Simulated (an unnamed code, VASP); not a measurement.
# Cross-check of WSeS (2H-WSSe monolayer) between VASP and the unnamed code

Aim: how closely do two programs agree when they are given the same cell, functional and k mesh? Of the first pair: The structure shown is the start of the unnamed-code relaxation below; VASP solves that cell, so the two are compared at the walk's first step.

Calculated with the unnamed code; plane waves, with VASP 6.6.1 beside it; PBE with D4.

**1. Set-up**

The cell holds 3 atoms: 1 Se, 1 W and 1 S. Its edges and angles: a = 3.250 Å, b = 3.250 Å, c = 31.010 Å, α = 90.0°, β = 90.0°, γ = 120.0°. Vacuum lies along c. The height across the vacuum is the one that the program set for its solve, not the one typed.

**2. The unnamed code: relaxation, PBE with D4**

The unnamed code runs on its default PAW (the set named soft_2) files.

The two programs are compared at the cell with which this relaxation starts, whose forces are those of its first step.

input.yaml reads:

```yaml
crystal:
  lattice:
    - [3.25, 0.0, 0.0]
    - [-1.625, 2.8145825623, 0.0]
    - [0.0, 0.0, 21.6048128084]
  atoms:
    - { symbol: Se, position: [0.3333333333, 0.6666666667, 0.4165738477] }
    - { symbol: W, position: [0.0, 0.0, 0.5050133982] }
    - { symbol: S, position: [0.3333333333, 0.6666666667, 0.5834261523] }
  periodic: [true, true, false]
kpoints:
  mp_grid: { grid: [12, 12, 1] }
hamiltonian:
  xc: pbe
  dispersion: d4
scf:
  occupations: { method: fermi_dirac, width: 0.05 }
  convergence: { dr2_threshold: 1.0e-09 }
relax:
  f_tol: 0.004
  max_steps: 90
  cell: {}
output:
  write_potential: true
  write_density: true
  volumetric_format: npy
```

Launch:

```sh
$ dft run input.yaml --threads 2 --pin off --max-ram 3072MiB --backend cpu --events-out ev --progress --plain --runs-dir out
```

Numbers of over 12 decimals in the logs are rounded to 6 here.

Output:

```text
Warning: crystal.periodic: the lattice vector that does not repeat stood 0.000° off the slab's normal, 21.605 Å along it as the deck builds it. The run solves the slab on a vector along the normal, 31.010 Å long, with every atom where it was (on the deck's vector they left 18.00 Å outside them, and the widest stretch free of ions among them is 1.91 Å). A fractional position that the run reports is one of the run's ce [...]
Warning: relax.cell: scf.convergence.dr2_threshold = 1e-9 eV is looser than the 1.62082495088e-10 eV advised for a relaxation that steers and ends on the stress (1e-10 eV for each atom of the cell: 3, times the square of relax.cell.stress_2d_tol = 0.05 N/m over 13.6 Å (the atoms' height at the walk's start and 5 Å past either face), 3.675e-2 GPa, over a crystal's default 0.05). What an SCF threshold leaves in a stress goes as its square root, and in the free energy as the threshold itself, and one threshold admits the most on a small cell: [figures from the program's tests cut] Set scf.convergence.dr2_threshold to 1.62082495088e-10 eV or tighter. [rest of the remark cut]
crystal.periodic: the lattice vector that does not repeat stood 0.000° off the slab's normal, 21.605 Å along it as the deck builds it. The run solves the slab on a vector along the normal, 31.010 Å long, with every atom where it was (on the deck's vector they left 18.00 Å outside them, and the widest stretch free of ions among them is 1.91 Å). A fractional position that the run reports is one of the run's cell, which [...]
Engine: dft, x86_64-unknown-linux-gnu
Pseudopotentials: kind: paw
Pseudopotential: Se, paw, valence charge 16, recommended cutoff 420 eV (normal), Se.paw
Pseudopotential: W, paw, valence charge 14, recommended cutoff 420 eV (normal), W.paw
Pseudopotential: S, paw, valence charge 6, recommended cutoff 420 eV (normal), S.paw
Functional definition: PBE
  parameter kappa = 0.804
  parameter beta = 0.066725
  exchange = pbe_x(kappa = kappa, mu = beta*pi^2/3)
  correlation = pbe_c(beta = beta)
Crystal: 3 atoms, lattice volume = 283.657 Å³
Basis set: ecut = 420 eV, 5647 PW (Γ), exchange–correlation on 48×48×432 points (8 copies of the dense FFT grid, shifted against one another)
Bands: 22, of which v1, the nominal top of the filled ones, is band 18 counted from 1 (17 counted from 0)
Symmetry: 6 space group operations
Space group: P3m1 (ITA 156), of the structure as read, at distance tolerance 6.6e-5 Å
[...]
SCF iter   9: F=-16759.094395 eV  HF=-16759.094395 eV  |F-HF|=2.59e-9  |Δ(HF+E_count)|=   9.42e-9  Δρ=3.48e-7  dr2=2.93e-10  ethr=2.78e-12  ⟨swp⟩=13.8  Hψ=3601  notcnv=0
SCF 3 converged in 9 iterations: F = -16759.094395 eV  dr2 = 2.93e-10
relax step   3: F+E_penalty+E_count = -16759.09439508 eV  Δ(F+E_penalty+E_count) = -1.497e-2 eV  max|allowed force component| = 6.606e-2 eV/Å  Δτ_max = 0.0212 Å  P = -0.093 N/m  Ω = 278.117 Å³  energy of the carried Pulay correction = +1.686e-4 eV  fix = [c, alpha, beta]  reactions: c -0.000 N/m  (9 SCF iters, accepted)
[...]
relax step   4: F+E_penalty+E_count = -16759.09454648 eV  Δ(F+E_penalty+E_count) = -1.514e-4 eV  max|allowed force component| = 1.312e-2 eV/Å  Δτ_max = 0.0037 Å  P = +0.032 N/m  Ω = 278.131 Å³  energy of the carried Pulay correction = +1.682e-4 eV  fix = [c, alpha, beta]  reactions: c +0.000 N/m  (8 SCF iters, accepted)
[...]
relax step   5: F+E_penalty+E_count = -16759.09455176 eV  Δ(F+E_penalty+E_count) = -5.281e-6 eV  max|allowed force component| = 4.077e-4 eV/Å  Δτ_max = 0.0005 Å  P = -0.002 N/m  Ω = 278.173 Å³  energy of the carried Pulay correction = +1.669e-4 eV  fix = [c, alpha, beta]  reactions: c -0.000 N/m  (6 SCF iters, accepted)
[...]
relax step   6: F+E_penalty+E_count = -16759.09435351 eV  Δ(F+E_penalty+E_count) = +1.982e-4 eV  max|allowed force component| = 3.915e-4 eV/Å  Δτ_max = 0.0000 Å  P = +0.001 N/m  Ω = 278.173 Å³  fix = [c, alpha, beta]  reactions: c +0.000 N/m  stress off target by 7.21e-4 N/m on what of the cell is left free  SCF on the basis re-selected at this cell (its energy is not comparable with the rows above)  (6 SCF iters)
basis re-selected at this cell: Δ(F+E_penalty+E_count) = +1.982e-4 eV, ΔP = +0.003 N/m vs the last step (what re-selecting the basis moved, of the pressure what is left beyond the Pulay correction that the steps carried, after the strain that the cell walked since its last selection, with what the two solves' SCF thresholds leave and, on support functions, any second-order correction that the steps lacked; it is no m [...]
SCF converged after 6 iterations
Free energy (F): -16759.094354 eV
Harris-Foulkes:  -16759.094354 eV  (|F-HF|=8.00e-11)
Internal energy: -16759.094354 eV  (E = F + TS)
E sigma→0 (E₀):  -16759.094354 eV
Fermi energy:    -4.525854 eV
--- Per-component energies (eV) ---
  E_band       = -1141.769391
  E_kinetic    = 677.821924
  E_local      = -84999.994323  (includes V_loc(G=0)·N_el)
  E_nonlocal   = -566.421130
  E_hartree    = 42041.977083
  E_xc         = -469.244962
  E_vxc        = -425.743729  (∫ρ·V_xc dr)
  E_paw        = -11074.261009  (= ΣΔE_a)
  E_vpaw       = 88.613618  (= ΣTr[D̂ρ^β])
  E_aug_tail   = -0.000666  (compensation charges beyond the density's cutoff)
  E_ewald      = 37632.115900
  E_disp       = -1.087170  (pairwise vdW)
  E_smearing   = -0.000000  (= −TS)
  E_closure    = 0.000000  (closes the sum)
  Σ components = -16759.094354   (vs F -16759.094354, Δ=0.00e0)
--- Forces (eV/Å), atoms counted from 1 ---
  atom   1  Se     0.00000000    -0.00000000    -0.00017032
  atom   2  W      0.00000000     0.00000000     0.00039209
  atom   3  S      0.00000000     0.00000000    -0.00021992
  max |Σ_I F_I| component: 1.84e-6 eV/Å
--- 2D stress c σ (N/m, compression-positive) ---
        0.000721       0.000000      -0.000000
        0.000000       0.000721      -0.000000
       -0.000000      -0.000000       0.000000
  P = ½ c Tr σ = 0.0007 N/m
--- Band table (eV; the first three rows and the last of 19) ---
  k-point 0: bands = [... 14 lower, -7.7072, -6.6006, -6.6006, -5.5492, -2.4077, -2.4077, -2.1640, -2.1640]
  k-point 1: bands = [... 14 lower, -7.8412, -6.7550, -6.6388, -5.5827, -2.6149, -2.5230, -2.3611, -2.1390]
  k-point 2: bands = [... 14 lower, -7.8140, -7.0214, -6.8228, -5.7952, -3.1986, -2.6089, -2.5730, -1.7236]
  k-point 18: bands = [... 14 lower, -9.1926, -8.6966, -7.7718, -5.3917, -3.5691, -2.3274, -1.5668, -0.0404]
  the weakly bound empty levels are not read free of the cell's end (no_gap_told)
--- Relaxed structure (5 steps of the walk, 5 accepted, 1 SCFs on fresh bases) ---
  F+E_penalty+E_count = -16759.09435351 eV   max|allowed force component| = 3.915e-4 eV/Å   (the final SCF, on the basis selected at the relaxed cell)
  cell:  # Å, volume = 278.1726 Å³
    - [3.218426, 0, 0]
    - [-1.609213, 2.787239, 0]
    - [0, 0, 31.009626]
  atoms:
    - { symbol: Se, position: [0.333333, 0.666667, 0.296002] }
    - { symbol: W, position: [0, -3.700743415524895e-17, 0.351409] }
    - { symbol: S, position: [0.333333, 0.666667, 0.401151] }
```

Elapsed: 30 s, on 2 threads of Intel Xeon 6975P-C (Granite Rapids), shared host.

**3. VASP: single point, PBE with D4, start cell, pair 1**

The same cell, functional, mesh and smearing now go to VASP, with its own data sets.

Lines of VASP's logs that name or quote its potential files are left out.

INCAR reads:

```
SYSTEM = WSeS
PREC = Accurate
ENCUT = 520
EDIFF = 1E-06
NELM = 120
ISMEAR = -1
SIGMA = 0.05
LREAL = .FALSE.
ALGO = Normal
GGA = PE
IVDW = 13
NBANDS = 15
LASPH = .TRUE.
LORBIT = 11
LWAVE = .FALSE.
LCHARG = .FALSE.
ISIF = 2
LDIPOL = .TRUE.
IDIPOL = 3
DIPOL = 0.5 0.5 0.35
LVHAR = .TRUE.
GGA_COMPAT = .FALSE.
EFERMI = MIDGAP
NELMDL = -8
```

POSCAR reads:

```
WSeS
1.0
    3.2500000000      0.0000000000      0.0000000000
   -1.6250000000      2.8145830000      0.0000000000
    0.0000000000      0.0000000000     31.0096260000
Se W S
1 1 1
Direct
    0.3333332149      0.6666664298      0.2902324588
    0.9999998816      0.9999997631      0.3518494547
    0.3333332149      0.6666664298      0.4064806522
```

KPOINTS reads:

```
Automatic mesh
0
Gamma
12 12 1
0 0 0
```

The projector-augmented-wave data sets are Se, W and S (PBE family, release 64).

Launch:

```sh
$ mpirun -np 1 vasp_std
```

Output:

```text
[banner, memory and clock lines left out]
running    1 mpi-ranks, on    1 nodes
 distrk:  each k-point on    1 cores,    1 groups
 distr:  one band on    1 cores,    1 groups

 POSCAR found type information on POSCAR SeW S
 POSCAR found :  3 types and       3 ions
 LDA part: xc-table for (Slater+PW92), standard interpolation
 POSCAR, INCAR and KPOINTS ok, starting setup
 FFT: planning ... GRIDC
 FFT: planning ... GRID_SOFT
 FFT: planning ... GRID
 WAVECAR not read
 entering main loop
       N       E                     dE             d eps       ncg     rms          rms(c)
DAV:   1     0.128436831849E+03    0.12844E+03   -0.53752E+03   570   0.822E+02
DAV:   2    -0.622700465900E+01   -0.13466E+03   -0.12691E+03   996   0.152E+02
DAV:   3    -0.233387392992E+02   -0.17112E+02   -0.16965E+02   794   0.678E+01
DAV:   4    -0.236929009063E+02   -0.35416E+00   -0.35228E+00   767   0.124E+01
DAV:   5    -0.237009576449E+02   -0.80567E-02   -0.80536E-02   798   0.175E+00
DAV:   6    -0.237012145936E+02   -0.25695E-03   -0.25694E-03   745   0.322E-01
DAV:   7    -0.237012279156E+02   -0.13322E-04   -0.13322E-04   842   0.697E-02
DAV:   8    -0.237012285552E+02   -0.63957E-06   -0.63965E-06   720   0.148E-02    0.195E+01
DAV:   9    -0.225956036760E+02    0.11056E+01   -0.41355E+00   902   0.152E+01    0.789E+00
DAV:  10    -0.224881260821E+02    0.10748E+00   -0.35456E+00   749   0.134E+01    0.591E+00
DAV:  11    -0.221657289314E+02    0.32240E+00   -0.56242E-01   760   0.642E+00    0.654E-01
DAV:  12    -0.221645603462E+02    0.11686E-02   -0.82340E-02   794   0.227E+00    0.327E-01
DAV:  13    -0.221630368765E+02    0.15235E-02   -0.10562E-02   759   0.787E-01    0.158E-01
DAV:  14    -0.221623935009E+02    0.64338E-03   -0.19358E-03   815   0.277E-01    0.109E-01
[...]
DAV:  19    -0.221621891378E+02   -0.13893E-03   -0.20258E-05   752   0.236E-02    0.977E-03
DAV:  20    -0.221623064565E+02   -0.11732E-03   -0.10578E-05   745   0.164E-02    0.868E-03
DAV:  21    -0.221623559945E+02   -0.49538E-04   -0.25177E-06   709   0.904E-03    0.403E-03
DAV:  22    -0.221623750718E+02   -0.19077E-04   -0.38577E-07   657   0.410E-03    0.140E-03
DAV:  23    -0.221623936724E+02   -0.18601E-04   -0.69857E-07   562   0.284E-03    0.100E-03
DAV:  24    -0.221623966930E+02   -0.30205E-05   -0.88414E-08   649   0.121E-03    0.809E-04
DAV:  25    -0.221624036347E+02   -0.69418E-05   -0.22461E-07   546   0.151E-03    0.507E-04
DAV:  26    -0.221624044784E+02   -0.84366E-06   -0.17073E-08   572   0.562E-04
   1 F= -.23183557E+02 E0= -.23183557E+02  d E =-.384552E-06
```

From OUTCAR (step 3):

```text
ion  position               nearest neighbor table
   1  0.333  0.667  0.290-   2 2.68   2 2.68   2 2.68
   2  1.000  1.000  0.352-   3 2.53   3 2.53   3 2.53   1 2.68   1 2.68   1 2.68
   3  0.333  0.667  0.406-   2 2.53   2 2.53   2 2.53

  LATTYP: Found a hexagonal cell.
 ALAT       =     3.2500000000
 C/A-ratio  =     9.5414233846

 Subroutine GETGRP returns: Found  6 space group operations
 (whereof  6 operations were pure point group operations)

The static configuration has the point symmetry C_3v.

 Found     19 irreducible k-points:

   k-points           NKPTS =     19   k-points in BZ     NKDIM =     19   number of bands    NBANDS=     15

   dimension x,y,z NGX =    24 NGY =   24 NGZ =  240
   dimension x,y,z NGXF=    48 NGYF=   48 NGZF=  480

   ENCUT  =  520.0 eV  38.22 Ry    6.18 a.u.   6.04  6.04 57.66*2*pi/ulx,y,z

   NELECT =      18.0000    total number of electrons

 k-points in reciprocal lattice and weights: Automatic mesh
   0.00000000  0.00000000  0.00000000       0.007
   0.08333333  0.00000000  0.00000000       0.042
   0.16666667  0.00000000  0.00000000       0.042
   0.25000000 -0.00000000  0.00000000       0.042
   0.33333333  0.00000000  0.00000000       0.042
   0.41666667 -0.00000000  0.00000000       0.042
   0.50000000 -0.00000000  0.00000000       0.021
   0.08333333  0.08333333  0.00000000       0.042
   0.16666667  0.08333333  0.00000000       0.083
[...]
0.33333333  0.25000000  0.00000000       0.083
   0.33333333  0.33333333  0.00000000       0.014

 dipolmoment           0.000000      0.000000      0.038180 electrons x Angstroem

 average (electrostatic) potential at core
       1 -61.3634       2 -49.1767       3 -94.5663

 E-fermi :  -2.5365

 k-point     1 :       0.0000    0.0000    0.0000
  band No.  band energies     occupation
    ...
      5      -5.0201      2.00000
      6      -5.0201      2.00000
      7      -3.7481      2.00000
      8      -3.7358      2.00000
      9      -3.7358      2.00000
     10      -0.5383      0.00000
     11      -0.5383      0.00000
     12      -0.3021      0.00000
     13      -0.3021      0.00000
     14       0.9669      0.00000
    ...

 k-point     2 :       0.0833    0.0000    0.0000
  band No.  band energies     occupation
    ...
      5      -5.2530      2.00000
      6      -4.9562      2.00000
      7      -3.9696      2.00000
      8      -3.8683      2.00000
      9      -3.7021      2.00000
     10      -0.8972      0.00000
     11      -0.6066      0.00000
     12      -0.5470      0.00000
     13      -0.1964      0.00000
     14       1.2352      0.00000
    ...

 k-point     3 :       0.1667    0.0000    0.0000
  band No.  band energies     occupation
    ...
      5      -5.7777      2.00000
      6      -4.8787      2.00000
      7      -4.4865      2.00000
      8      -4.0700      2.00000
      9      -3.8030      2.00000
     10      -1.5138      0.00000
     11      -0.8080      0.00000
     12      -0.6543      0.00000
     13       0.0839      0.00000
     14       1.6916      0.00000
    ...

  DFT-D4 for vdW energy calculation

  Edisp (eV):   -1.02115

  Total      -4.08958    -4.08959    -9.76911     0.00000     0.00000    -0.00000
  in kB     -23.09914   -23.09915   -55.17872     0.00000     0.00000    -0.00000
  external pressure =      -33.79 kB  Pullay stress =        0.00 kB

  energy-cutoff  :      520.00
  volume of cell :      283.66
      direct lattice vectors                 reciprocal lattice vectors
     3.250000000  0.000000000  0.000000000     0.307692308  0.177646209  0.000000000
    -1.625000000  2.814583000  0.000000000     0.000000000  0.355292418  0.000000000
     0.000000000  0.000000000 31.009626000     0.000000000  0.000000000  0.032248051

 POSITION                                       TOTAL-FORCE (eV/Angst)
 -----------------------------------------------------------------------------------
      0.00000      1.87639      9.00000         0.000000     -0.000000      2.781929
      1.62500      2.81458     10.91072         0.000000     -0.000000     -0.152366
      0.00000      1.87639     12.60481        -0.000000      0.000000     -2.629563
 -----------------------------------------------------------------------------------
    total drift:                               -0.000000      0.000612      0.000034

  FREE ENERGIE OF THE ION-ELECTRON SYSTEM (eV)
  ---------------------------------------------------
  free  energy   TOTEN  =       -23.1835568561 eV

  energy  without entropy=      -23.1835564715  energy(sigma->0) =      -23.18355666

 vacuum level on the upper side and lower side of the slab         2.513         1.758

 total charge
# of ion       s       p       d       tot
------------------------------------------
    1        1.481   2.263   0.049   3.794
    2        0.493   0.542   3.943   4.978
    3        1.362   2.282   0.000   3.645
--------------------------------------------------
tot          3.337   5.087   3.992  12.416

[... 3 further parts left out ...]
```

This run has no spin polarisation, so a moment on W, if there is one, isn't seen. The data set W keeps the semicore shell frozen, which is cheaper and a little less accurate.

(Part 1 of 2 ends here.)

[Lines on the potential files, build, host, timing and source positions are cut from VASP's logs without a mark.]

[Logs are printed without paths, hosts, clocks, repeated set-up lines and the standing remarks that a program may print on its own settings, such as how far it seeks lower states.]

[Hosts, paths, dates, database ids (printed as entryN), source tags and the programs' standing remarks are cut or masked in the printed files.]

[VASP runs that did not converge can be left out without a line of their own.]
